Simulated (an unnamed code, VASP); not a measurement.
# Cross-check of ZnSe between VASP and the unnamed code

One calculation is typed for both programs; each brings its own data sets and cutoff. How far apart do they land? The cell is taken from a series of runs on this material, whose earlier steps may have relaxed or scaled it; both programs get it as it stands.

Method: plane waves, with VASP 6.6.1 beside it; zone-centre phonons at PBEsol, in the unnamed code.

### 1. The starting structure

The cell holds 2 atoms: 1 Zn and 1 Se. Its edges and angles: a = 4.031 Å, b = 4.092 Å, c = 24.200 Å, α = 90.0°, β = 90.0°, γ = 119.5°. Vacuum lies along c.

### 2. VASP: zone-centre phonons, PBEsol

Second derivatives magnify differences that forces hide, and they need a tight electronic threshold.

Lines of VASP's logs that name or quote its potential files are left out.

Input file INCAR:

```
SYSTEM = ZnSe
PREC = Accurate
ENCUT = 500
EDIFF = 1E-08
NELM = 120
ISMEAR = 0
SIGMA = 0.01
LREAL = .FALSE.
ALGO = Normal
GGA = PS
NBANDS = 15
LORBIT = 11
LWAVE = .FALSE.
LCHARG = .FALSE.
ISIF = 2
IBRION = 8
LASPH = .TRUE.
GGA_COMPAT = .FALSE.
EFERMI = MIDGAP
NELMDL = -8
KPAR = 2
```

Input file POSCAR:

```
ZnSe
1.0
    4.0314105662      0.0000000000      0.0000000000
   -2.0157052831      3.5611300426      0.0000000000
    0.0000000000      0.0000000000     24.2000000000
Zn Se
1 1
Direct
    0.3346066138      0.6692132276      0.4132360727
    0.6653933862      0.3307867724      0.4132102083
```

Input file KPOINTS:

```
Automatic mesh
0
Gamma
9 9 1
0 0 0
```

Potentials, in the order of the species: Zn and Se (PBE family, release 64).

Command:

```sh
$ mpirun -np 2 vasp_std
```

Numbers of over 12 decimals in the logs are rounded to 6 here.

The log of the run:

```text
[banner, memory and clock lines left out]
running    2 mpi-ranks, on    1 nodes
 distrk:  each k-point on    1 cores,    2 groups
 distr:  one band on    1 cores,    1 groups

 POSCAR found type information on POSCAR ZnSe
 POSCAR found :  2 types and       2 ions
|                                                                             |
|               ----> ADVICE to this user running VASP <----                  |
|                                                                             |
|     You enforced a specific xc type in the INCAR file but a different       |
|     [... a line on the potential file left out ...]
|     I HOPE YOU KNOW WHAT YOU ARE DOING!                                     |
|                                                                             |

 LDA part: xc-table for (Slater+PW92), standard interpolation
 POSCAR, INCAR and KPOINTS ok, starting setup
 FFT: planning ... GRIDC
 FFT: planning ... GRID_SOFT
 FFT: planning ... GRID
 WAVECAR not read
 entering main loop
       N       E                     dE             d eps       ncg     rms          rms(c)
DAV:   1     0.945186353745E+02    0.94519E+02   -0.58897E+03   750   0.801E+02
DAV:   2     0.534196014442E+01   -0.89177E+02   -0.85105E+02   951   0.180E+02
DAV:   3    -0.623286334632E+01   -0.11575E+02   -0.11510E+02   863   0.613E+01
DAV:   4    -0.659508266929E+01   -0.36222E+00   -0.36157E+00   967   0.119E+01
DAV:   5    -0.660070137477E+01   -0.56187E-02   -0.56186E-02   869   0.136E+00
DAV:   6    -0.660080920796E+01   -0.10783E-03   -0.10783E-03   947   0.208E-01
DAV:   7    -0.660081178666E+01   -0.25787E-05   -0.25787E-05   967   0.317E-02
DAV:   8    -0.660081186078E+01   -0.74120E-07   -0.73941E-07   960   0.571E-03    0.480E+00
DAV:   9    -0.616433279380E+01    0.43648E+00   -0.11617E+00  1122   0.294E+01    0.361E+00
DAV:  10    -0.613794048777E+01    0.26392E-01   -0.41048E-01   918   0.465E+00    0.148E+00
DAV:  11    -0.613671003584E+01    0.12305E-02   -0.10320E-02   918   0.999E-01    0.308E-01
DAV:  12    -0.613664925510E+01    0.60781E-04   -0.27082E-03   953   0.754E-01    0.788E-02
DAV:  13    -0.613687724680E+01   -0.22799E-03   -0.66191E-04  1042   0.372E-01    0.409E-02
DAV:  14    -0.613695608814E+01   -0.78841E-04   -0.17737E-04   946   0.141E-01    0.103E-02
[...]
DAV:  19    -0.613711195484E+01   -0.16988E-04   -0.77878E-07   964   0.596E-03    0.917E-04
DAV:  20    -0.613712177346E+01   -0.98186E-05   -0.11425E-07   890   0.191E-03    0.624E-04
DAV:  21    -0.613713010587E+01   -0.83324E-05   -0.11012E-07   897   0.146E-03    0.328E-04
DAV:  22    -0.613713213155E+01   -0.20257E-05   -0.16279E-08   767   0.677E-04    0.131E-04
DAV:  23    -0.613713378313E+01   -0.16516E-05   -0.27365E-08   767   0.535E-04    0.675E-05
DAV:  24    -0.613713387411E+01   -0.90984E-07    0.45629E-10   690   0.123E-04    0.538E-05
DAV:  25    -0.613713415979E+01   -0.28568E-06   -0.50744E-09   718   0.182E-04    0.186E-05
DAV:  26    -0.613713416824E+01   -0.84506E-08    0.88670E-10   690   0.637E-05
   1 F= -.61371342E+01 E0= -.61371342E+01  d E =0.000000E+00
 Linear response reoptimize wavefunctions to high precision
DAV:   1    -0.613713418551E+01   -0.17274E-07    0.82293E-10   592   0.318E-05
DAV:   2    -0.613713418556E+01   -0.43656E-10    0.92660E-10   683   0.856E-06
 Linear response DOF=           6
 Linear response progress:
  Degree of freedom:   1/  6
       N       E                     dE             d eps       ncg     rms          rms(c)
RMM:   1    -0.212230591585E+00   -0.21223E+00   -0.17775E-02  1781   0.194E+00
RMM:   2    -0.210539796258E+00    0.16908E-02   -0.29680E-03  1865   0.389E-01    0.110E-01
RMM:   3    -0.210318347410E+00    0.22145E-03   -0.89054E-05  2025   0.643E-02    0.667E-02
RMM:   4    -0.210023051880E+00    0.29530E-03   -0.21863E-05  2172   0.322E-02    0.258E-03
RMM:   5    -0.210033040613E+00   -0.99887E-05   -0.77379E-07  2235   0.581E-03    0.160E-03
RMM:   6    -0.210042119356E+00   -0.90787E-05   -0.35421E-07  2280   0.302E-03    0.329E-04
RMM:   7    -0.210040741156E+00    0.13782E-05   -0.13210E-08  2275   0.647E-04    0.154E-04
RMM:   8    -0.210039117019E+00    0.16241E-05   -0.12251E-08  2279   0.473E-04    0.322E-05
RMM:   9    -0.210039276714E+00   -0.15969E-06   -0.41683E-10  2317   0.983E-05    0.124E-05
RMM:  10    -0.210039282178E+00   -0.54642E-08   -0.26547E-10  2298   0.411E-05    0.326E-06
 first order change of Fermi-energy  -0.56337E-05
 force on displaced ion       1 direction 1 :  -9.440   0.002   0.000
 Linear response progress:
  Degree of freedom:   2/  6
       N       E                     dE             d eps       ncg     rms          rms(c)
RMM:   1    -0.212346221407E+00   -0.21235E+00   -0.17641E-02  1096   0.194E+00
RMM:   2    -0.210696546484E+00    0.16497E-02   -0.29554E-03  1132   0.387E-01    0.110E-01
RMM:   3    -0.210480802097E+00    0.21574E-03   -0.86308E-05  1215   0.639E-02    0.666E-02
RMM:   4    -0.210193318044E+00    0.28748E-03   -0.21105E-05  1337   0.312E-02    0.247E-03
RMM:   5    -0.210201084059E+00   -0.77660E-05   -0.62495E-07  1384   0.547E-03    0.157E-03
RMM:   6    -0.210209706166E+00   -0.86221E-05   -0.26121E-07  1404   0.285E-03    0.324E-04
RMM:   7    -0.210208745419E+00    0.96075E-06   -0.41603E-09  1337   0.711E-04    0.161E-04
[...]
RMM:   9    -0.210206993018E+00    0.21088E-06   -0.49592E-10  1458   0.135E-04    0.209E-05
RMM:  10    -0.210207179539E+00   -0.18652E-06   -0.17783E-10  1348   0.591E-05    0.681E-06
RMM:  11    -0.210207135782E+00    0.43757E-07    0.21617E-11  1384   0.231E-05    0.311E-06
RMM:  12    -0.210207138829E+00   -0.30470E-08   -0.93706E-11  1431   0.151E-05    0.202E-06
 first order change of Fermi-energy   0.93779E+00
 force on displaced ion       1 direction 2 :  -0.000  -9.261  -0.019
 Linear response progress:
  Degree of freedom:   3/  6
       N       E                     dE             d eps       ncg     rms          rms(c)
RMM:   1    -0.218025989269E+00   -0.21803E+00    0.38470E-03  1054   0.221E+00
RMM:   2    -0.218016237195E+00    0.97521E-05   -0.14588E-03  1159   0.255E-01    0.598E-02
RMM:   3    -0.217762496765E+00    0.25374E-03   -0.66491E-05  1340   0.488E-02    0.373E-02
RMM:   4    -0.217440817647E+00    0.32168E-03   -0.42587E-05  1373   0.382E-02    0.440E-03
RMM:   5    -0.217445619769E+00   -0.48021E-05   -0.21790E-06  1374   0.797E-03    0.200E-03
RMM:   6    -0.217445112531E+00    0.50724E-06   -0.97416E-07  1451   0.483E-03    0.811E-04
RMM:   7    -0.217441706062E+00    0.34065E-05   -0.57732E-07  1365   0.289E-03    0.505E-04
RMM:   8    -0.217448686865E+00   -0.69808E-05   -0.72004E-08  1395   0.110E-03    0.318E-04
RMM:   9    -0.217454475657E+00   -0.57888E-05   -0.29716E-07  1374   0.123E-03    0.150E-04
RMM:  10    -0.217454157070E+00    0.31859E-06   -0.32753E-08  1395   0.420E-04    0.917E-05
RMM:  11    -0.217453824472E+00    0.33260E-06   -0.41374E-08  1501   0.481E-04    0.674E-05
RMM:  12    -0.217453779548E+00    0.44924E-07   -0.97546E-09  1415   0.189E-04    0.251E-05
RMM:  13    -0.217453858816E+00   -0.79267E-07   -0.22913E-09  1527   0.108E-04    0.126E-05
RMM:  14    -0.217453882547E+00   -0.23732E-07   -0.19575E-09  1501   0.806E-05    0.336E-06
RMM:  15    -0.217453874887E+00    0.76604E-08   -0.78562E-11  1434   0.180E-05    0.260E-06
 first order change of Fermi-energy   0.33333E-02
 force on displaced ion       1 direction 3 :   0.000  -0.019   0.021
 Linear response progress:
  Degree of freedom:   4/  6
       N       E                     dE             d eps       ncg     rms          rms(c)
RMM:   1    -0.823912964804E-01   -0.82391E-01    0.12805E-01  2824   0.178E+00
RMM:   2    -0.819658115862E-01    0.42548E-03   -0.40604E-03  2023   0.533E-01    0.143E-01
RMM:   3    -0.822365278831E-01   -0.27072E-03   -0.35377E-04  2047   0.125E-01    0.771E-02
RMM:   4    -0.825877469708E-01   -0.35122E-03   -0.10414E-04  2219   0.569E-02    0.106E-02
RMM:   5    -0.826043221411E-01   -0.16575E-04   -0.40207E-06  2272   0.141E-02    0.520E-03
RMM:   6    -0.825956913685E-01    0.86308E-05   -0.48340E-07  2225   0.409E-03    0.211E-03
RMM:   7    -0.825981160577E-01   -0.24247E-05   -0.91958E-08  2162   0.138E-03    0.444E-04
RMM:   8    -0.826021502936E-01   -0.40342E-05   -0.17875E-08  2245   0.590E-04    0.895E-05
RMM:   9    -0.826028033477E-01   -0.65305E-06    0.25607E-09  2252   0.252E-04    0.227E-05
RMM:  10    -0.826028088321E-01   -0.54844E-08    0.99815E-10  2281   0.501E-05    0.860E-06
 first order change of Fermi-energy   0.19357E-04
 force on displaced ion       2 direction 1 :  -9.318   0.001  -0.000
 Linear response progress:
  Degree of freedom:   5/  6
       N       E                     dE             d eps       ncg     rms          rms(c)
RMM:   1    -0.828155783130E-01   -0.82816E-01    0.13008E-01  1716   0.179E+00
RMM:   2    -0.823982427592E-01    0.41734E-03   -0.43503E-03  1228   0.532E-01    0.146E-01
RMM:   3    -0.826259156929E-01   -0.22767E-03   -0.36594E-04  1251   0.126E-01    0.774E-02
RMM:   4    -0.829786938614E-01   -0.35278E-03   -0.11950E-04  1344   0.588E-02    0.112E-02
RMM:   5    -0.829958003533E-01   -0.17106E-04   -0.50807E-06  1378   0.150E-02    0.545E-03
RMM:   6    -0.829856725750E-01    0.10128E-04   -0.65665E-07  1362   0.427E-03    0.236E-03
RMM:   7    -0.829874894494E-01   -0.18169E-05   -0.15505E-07  1322   0.148E-03    0.477E-04
RMM:   8    -0.829915881529E-01   -0.40987E-05   -0.41221E-08  1311   0.666E-04    0.108E-04
RMM:   9    -0.829922275065E-01   -0.63935E-06   -0.17124E-08  1427   0.255E-04    0.529E-05
RMM:  10    -0.829923291081E-01   -0.10160E-06   -0.46673E-09  1284   0.117E-04    0.129E-05
RMM:  11    -0.829924504303E-01   -0.12132E-06   -0.19590E-09  1334   0.372E-05    0.819E-06
RMM:  12    -0.829924311391E-01    0.19291E-07    0.45418E-10  1417   0.171E-05    0.243E-06
RMM:  13    -0.829924230571E-01    0.80820E-08   -0.22787E-10  1422   0.104E-05    0.197E-06
 first order change of Fermi-energy  -0.93903E+00
 force on displaced ion       2 direction 2 :  -0.000  -9.219  -0.002
 Linear response progress:
  Degree of freedom:   6/  6
       N       E                     dE             d eps       ncg     rms          rms(c)
RMM:   1    -0.110622595023E+00   -0.11062E+00    0.94307E-02  1653   0.135E+00
RMM:   2    -0.110739841521E+00   -0.11725E-03   -0.10718E-03  1141   0.264E-01    0.526E-02
RMM:   3    -0.110830832467E+00   -0.90991E-04   -0.95789E-05  1441   0.582E-02    0.326E-02
RMM:   4    -0.110951048927E+00   -0.12022E-03   -0.43107E-05  1466   0.284E-02    0.111E-02
RMM:   5    -0.110947088767E+00    0.39602E-05   -0.16960E-06  1382   0.793E-03    0.279E-03
RMM:   6    -0.110940256741E+00    0.68320E-05   -0.88790E-08  1437   0.194E-03    0.143E-03
RMM:   7    -0.110927743619E+00    0.12513E-04   -0.41182E-07  1416   0.204E-03    0.872E-04
RMM:   8    -0.110926158440E+00    0.15852E-05   -0.16439E-07  1410   0.116E-03    0.453E-04
RMM:   9    -0.110922653251E+00    0.35052E-05   -0.83050E-08  1298   0.734E-04    0.144E-04
RMM:  10    -0.110922466399E+00    0.18685E-06   -0.54266E-08  1487   0.486E-04    0.910E-05
RMM:  11    -0.110922510614E+00   -0.44215E-07   -0.17668E-08  1379   0.225E-04    0.612E-05
RMM:  12    -0.110922131451E+00    0.37916E-06   -0.29101E-08  1493   0.258E-04    0.326E-05
RMM:  13    -0.110922248189E+00   -0.11674E-06   -0.10696E-09  1479   0.468E-05    0.155E-05
RMM:  14    -0.110922211992E+00    0.36197E-07   -0.26536E-09  1505   0.733E-05    0.473E-06
RMM:  15    -0.110922266155E+00   -0.54163E-07   -0.20163E-09  1530   0.321E-05    0.317E-06
RMM:  16    -0.110922262640E+00    0.35143E-08   -0.34711E-09  1414   0.164E-05    0.205E-06
 first order change of Fermi-energy  -0.18552E-02
 force on displaced ion       2 direction 3 :   0.000  -0.002   0.028
 Linear response finished
```

Hardware: 2 MPI ranks of Intel Xeon Platinum 8259CL at 2.50GHz (Skylake/Cascade Lake), shared host.

From OUTCAR (step 2):

```text
ion  position               nearest neighbor table
   1  0.335  0.669  0.413-   2 2.35   2 2.35   2 2.36
   2  0.665  0.331  0.413-   1 2.35   1 2.35   1 2.36

  LATTYP: Found a base centered orthorhombic cell.
 ALAT       =     4.0314105662
 B/A-ratio  =     1.7666918237
 C/A-ratio  =     6.0028616790

 Subroutine GETGRP returns: Found  2 space group operations
 (whereof  2 operations were pure point group operations)

The static configuration has the point symmetry C_1h.

 Found     25 irreducible k-points:

   k-points           NKPTS =     25   k-points in BZ     NKDIM =     25   number of bands    NBANDS=     15

   dimension x,y,z NGX =    30 NGY =   30 NGZ =  180
   dimension x,y,z NGXF=    60 NGYF=   60 NGZF=  360

   ENCUT  =  500.0 eV  36.75 Ry    6.06 a.u.   7.35  7.46 44.12*2*pi/ulx,y,z

   NELECT =      18.0000    total number of electrons

 k-points in reciprocal lattice and weights: Automatic mesh
   0.00000000  0.00000000  0.00000000       0.012
   0.11111111  0.00000000  0.00000000       0.049
   0.22222222  0.00000000  0.00000000       0.049
   0.33333333  0.00000000  0.00000000       0.049
   0.44444444  0.00000000  0.00000000       0.049
   0.00000000  0.11111111  0.00000000       0.025
   0.11111111  0.11111111  0.00000000       0.049
   0.22222222  0.11111111  0.00000000       0.049
   0.33333333  0.11111111  0.00000000       0.049
[...]
0.00000000  0.44444444  0.00000000       0.025
   0.11111111  0.44444444  0.00000000       0.025

 average (electrostatic) potential at core
       1 -43.3023       2 -61.8554

  Total       -0.2339914     -0.7117043     -0.0037003      0.0000000      0.0004411      0.0000000
  in kB       -1.0790715     -3.2820859     -0.0170645      0.0000000      0.0020343      0.0000000
  external PRESSURE =      -1.4594073 kB  Pullay stress =       0.0000000 kB

  energy-cutoff  :      500.00
  volume of cell :      347.42
      direct lattice vectors                 reciprocal lattice vectors
     4.031410566  0.000000000  0.000000000     0.248052135  0.140404870  0.000000000
    -2.015705283  3.561130043  0.000000000     0.000000000  0.280809740  0.000000000
     0.000000000  0.000000000 24.200000000     0.000000000  0.000000000  0.041322314

 POSITION                                       TOTAL-FORCE (eV/Angst)
 -----------------------------------------------------------------------------------
      0.00000      2.38316     10.00031         0.000000     -0.000053      0.000789
      2.01571      1.17797      9.99969        -0.000000      0.000053     -0.000789
 -----------------------------------------------------------------------------------
    total drift:                               -0.000001     -0.000870      0.001342

 Eigenvectors and eigenvalues of the dynamical matrix
 ----------------------------------------------------

   1 f  =    8.007776 THz    50.314341 2PiTHz  267.110660 cm-1    33.117486 meV
             X         Y         Z           dx          dy          dz
      0.000000  2.383155 10.000313     0.741773   -0.000000   -0.000000
      2.015705  1.177975  9.999687    -0.670651    0.000000    0.000000

   2 f  =    7.946606 THz    49.929997 2PiTHz  265.070239 cm-1    32.864506 meV
             X         Y         Z           dx          dy          dz
      0.000000  2.383155 10.000313    -0.000000   -0.740341   -0.001232
      2.015705  1.177975  9.999687     0.000000    0.672230    0.000470

   3 f  =    0.078986 THz     0.496285 2PiTHz    2.634697 cm-1     0.326661 meV
             X         Y         Z           dx          dy          dz
      0.000000  2.383155 10.000313     0.000000    0.604126    0.405524
      2.015705  1.177975  9.999687     0.000000    0.665966    0.164536

   4 f/i=    0.000033 THz     0.000210 2PiTHz    0.001116 cm-1     0.000138 meV
             X         Y         Z           dx          dy          dz
      0.000000  2.383155 10.000313     0.000000   -0.270485    0.616298
      2.015705  1.177975  9.999687     0.000000   -0.297235    0.677249

   5 f/i=    0.025931 THz     0.162929 2PiTHz    0.864965 cm-1     0.107242 meV
             X         Y         Z           dx          dy          dz
      0.000000  2.383155 10.000313     0.670651    0.000000   -0.000000
      2.015705  1.177975  9.999687     0.741773    0.000000   -0.000000

   6 f/i=    0.413095 THz     2.595552 2PiTHz   13.779362 cm-1     1.708422 meV
             X         Y         Z           dx          dy          dz
      0.000000  2.383155 10.000313     0.000000    0.117320   -0.675074
      2.015705  1.177975  9.999687     0.000000    0.127470    0.717121

 ELASTIC MODULI CONTR FROM IONIC RELAXATION (kBar)
 Direction    XX          YY          ZZ          XY          YZ          ZX
 --------------------------------------------------------------------------------
 XX         -40.1333     26.4178      2.1461      0.0000     -1.5181     -0.0000
 YY          26.4178    -52.2234      5.9554      0.0000     -5.2097     -0.0000
 ZZ           2.1461      5.9554     -1.6733     -0.0000      1.3945      0.0000
 XY           0.0000      0.0000     -0.0000    -34.0401      0.0000      0.1358
 YZ          -1.5181     -5.2097      1.3945      0.0000     -1.1641     -0.0000
 ZX          -0.0000     -0.0000      0.0000      0.1358     -0.0000     -0.0005
 --------------------------------------------------------------------------------
```

The gap is read on the k-mesh alone, so it is an upper bound where the band edges lie off the mesh. Energies printed during the response cycles are not total energies of the cell. The PAW data sets were made with PBE, which is usual practice but a small mismatch for other functionals.

(Part 1 of 2 ends here.)

[Lines on the potential files, build, host, timing and source positions are cut from VASP's logs without a mark.]

[Logs are printed without paths, hosts, clocks, repeated set-up lines and the standing remarks that a program may print on its own settings, such as how far it seeks lower states.]

[Hosts, paths, dates, database ids (printed as entryN), source tags and the programs' standing remarks are cut or masked in the printed files.]
